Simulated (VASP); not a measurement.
```xyz
8
Lattice="4.6869 0.0000 0.0000 0.0000 4.6869 0.0000 0.0000 0.0000 4.6869" Properties=species:S:1:pos:R:3 pbc="T T T"
Si     0.7575     1.5859     3.1010
Si     3.1010     0.7575     1.5859
Si     3.9294     3.9294     3.9294
Si     1.5859     3.1010     0.7575
Ru     4.0711     2.9593     1.7277
Ru     1.7277     4.0711     2.9593
Ru     0.6158     0.6158     0.6158
Ru     2.9593     1.7277     4.0711
```

Level of theory: PBEsol GGA, VASP's PBE PAW potentials (set 64) (plane waves; VASP). Settings: 480 eV cut-off, 8×8×8 Γ-centred mesh, Gaussian smearing of 0.050 eV, potentials Si Ru_pv.

Each row applies one change to this cell, which was relaxed at other settings and keeps the small stress of the first row; at a fixed cut-off the stress holds a Pulay part, so it need not integrate to ΔE exactly. Stress is in GPa, positive when the cell is compressed; gaps are those on the k-mesh, and 0.00 means metallic.

| change | ΔE (meV/atom) | σxx | σyy | σzz | largest shear component, with its sign (GPa) | largest force (eV/Å) | gap (eV) |
|---|---|---|---|---|---|---|---|
| none | 0.0 | 0.59 | 0.59 | 0.59 | 0.00 | 0.012 | 0.24 |
| shear strain γ_xy = +0.5 % with the ions relaxed | 0.1 | 0.53 | 0.53 | 0.53 | -0.73 | 0.004 | 0.24 |
| shear strain γ_xy = -0.5 % with the ions relaxed | 0.1 | 0.53 | 0.53 | 0.53 | 0.73 | 0.004 | 0.24 |
| shear strain γ_xy = +1.0 % with the ions relaxed | 0.6 | 0.53 | 0.54 | 0.52 | -1.45 | 0.002 | 0.23 |
| shear strain γ_xy = -1.0 % with the ions relaxed | 0.6 | 0.53 | 0.54 | 0.52 | 1.45 | 0.002 | 0.23 |
| shear strain γ_xy = +1.5 % with the ions relaxed | 1.3 | 0.55 | 0.56 | 0.53 | -2.17 | 0.003 | 0.22 |
| shear strain γ_xy = -1.5 % with the ions relaxed | 1.3 | 0.55 | 0.56 | 0.53 | 2.17 | 0.003 | 0.22 |
| shear strain γ_xy = +2.0 % with the ions relaxed | 2.3 | 0.57 | 0.59 | 0.54 | -2.89 | 0.004 | 0.22 |
| shear strain γ_xy = -2.0 % with the ions relaxed | 2.3 | 0.57 | 0.59 | 0.54 | 2.89 | 0.004 | 0.22 |
| shear strain γ_xy = +2.5 % with the ions relaxed | 3.6 | 0.60 | 0.64 | 0.56 | -3.62 | 0.005 | 0.21 |
| shear strain γ_xy = -2.5 % with the ions relaxed | 3.6 | 0.60 | 0.64 | 0.56 | 3.62 | 0.005 | 0.21 |
| shear strain γ_xy = +3.0 % with the ions relaxed | 5.2 | 0.64 | 0.69 | 0.58 | -4.34 | 0.003 | 0.20 |
| shear strain γ_xy = -3.0 % with the ions relaxed | 5.2 | 0.64 | 0.69 | 0.58 | 4.34 | 0.003 | 0.20 |

Failed runs are left out, and for metals the shear rows, which the mesh's noise covers.

The compound is RuSi in the B20 structure.
